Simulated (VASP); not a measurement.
Output of a VASP run:

### OSZICAR
```
       N       E                     dE             d eps       ncg     rms          rms(c)
DAV:   1     0.457263478201E+02    0.45726E+02   -0.62359E+03   400   0.135E+03
DAV:   2    -0.628173923016E+01   -0.52008E+02   -0.49572E+02   494   0.229E+02
DAV:   3    -0.122443235788E+02   -0.59626E+01   -0.59398E+01   686   0.613E+01
DAV:   4    -0.124611148509E+02   -0.21679E+00   -0.21653E+00   602   0.138E+01
DAV:   5    -0.124646667735E+02   -0.35519E-02   -0.35517E-02   548   0.156E+00    0.404E+00
DAV:   6    -0.121988203487E+02    0.26585E+00   -0.51181E-01   436   0.340E+00    0.303E+00
DAV:   7    -0.121732743053E+02    0.25546E-01   -0.18239E-01   584   0.221E+00    0.172E+00
DAV:   8    -0.121772759625E+02   -0.40017E-02   -0.25814E-02   508   0.128E+00    0.538E-01
DAV:   9    -0.121768099793E+02    0.46598E-03   -0.17179E-03   548   0.243E-01    0.185E-01
DAV:  10    -0.121769877507E+02   -0.17777E-03   -0.31998E-04   440   0.161E-01    0.780E-02
DAV:  11    -0.121769890208E+02   -0.12701E-05   -0.17691E-05   574   0.446E-02    0.242E-02
DAV:  12    -0.121769898689E+02   -0.84817E-06   -0.35246E-06   440   0.152E-02
   1 F= -.97967565E+01 E0= -.97967565E+01  d E =-.979676E+01
```

### OUTCAR
```
------------------------ aborting loop because EDIFF is reached ----------------------------------------
  FORCE on cell =-STRESS in cart. coord.  units (eV):
  Direction    XX          YY          ZZ          XY          YZ          ZX
  --------------------------------------------------------------------------------------
  Total        2.3872826      2.3872826      2.3872826      0.0000000     -0.0000000     -0.0000000
  in kB      100.2961549    100.2961549    100.2961549      0.0000000     -0.0000000     -0.0000000
  external PRESSURE =       0.2961549 kB  Pullay stress =     100.0000000 kB
  volume of cell :       38.14
      direct lattice vectors                 reciprocal lattice vectors
     0.000000000  2.671570932  2.671570932    -0.187155802  0.187155802  0.187155802
     2.671570932  0.000000000  2.671570932     0.187155802 -0.187155802  0.187155802
     2.671570932  2.671570932  0.000000000     0.187155802  0.187155802 -0.187155802
 POSITION                                       TOTAL-FORCE (eV/Angst)
 -----------------------------------------------------------------------------------
      1.33579      1.33579      1.33579        -0.000000     -0.000000      0.000000
      4.00736      4.00736      4.00736        -0.000000      0.000000     -0.000000
      0.00000      0.00000      0.00000         0.000000      0.000000     -0.000000
 -----------------------------------------------------------------------------------
    total drift:                                0.000000     -0.000000      0.000000
  FREE ENERGIE OF THE ION-ELECTRON SYSTEM (eV)
  ---------------------------------------------------
  free  energy   TOTEN  =       -12.1769898689 eV

  energy  without entropy=      -12.1769898689  energy(sigma->0) =      -12.17698987
  enthalpy is  TOTEN    =        -9.7967564860 eV   P V=        2.3802333829

 reached required accuracy - stopping structural energy minimisation
```
(Selected blocks of OUTCAR.)

POSCAR:
```
Li2S
1
    0.0000000000     2.6715709324     2.6715709324
    2.6715709324     0.0000000000     2.6715709324
    2.6715709324     2.6715709324     0.0000000000
Li S
2 1
Direct
  0.2500000000   0.2500000000   0.2500000000
  0.7500000000   0.7500000000   0.7500000000
  0.0000000000   0.0000000000   0.0000000000
```

Task: Reconstruct the remaining input files.

Result: This is not unique; one that fits is the input of the run itself, PBEsol GGA, plane waves, VASP's PBE PAW potentials (set 64).

INCAR:
```
NSW = 40   ! most ionic steps
ISMEAR = 0
NELM = 100
ALGO = Normal
PSTRESS = 100   ! kbar
LCHARG = .FALSE.
SYSTEM = Li2S
IBRION = 2   ! conjugate gradients
EDIFFG = -0.02
LWAVE = .FALSE.
EDIFF = 1E-6
LASPH = .TRUE.
LREAL = .FALSE.   ! projection in real space or not
PREC = Accurate
ISIF = 3   ! ions, shape and volume
GGA = PS   ! PBEsol
ENCUT = 620
SIGMA = 0.05   ! width (eV)
```

**KPOINTS**
```
Automatic mesh
0
Gamma
7 7 7
0 0 0
```

POTCAR, in this order: Li_sv S (PBE.64 set). Program: vasp_std.

The compound is Li2S in the antifluorite structure. It was relaxed first under an external pressure of 10 GPa.
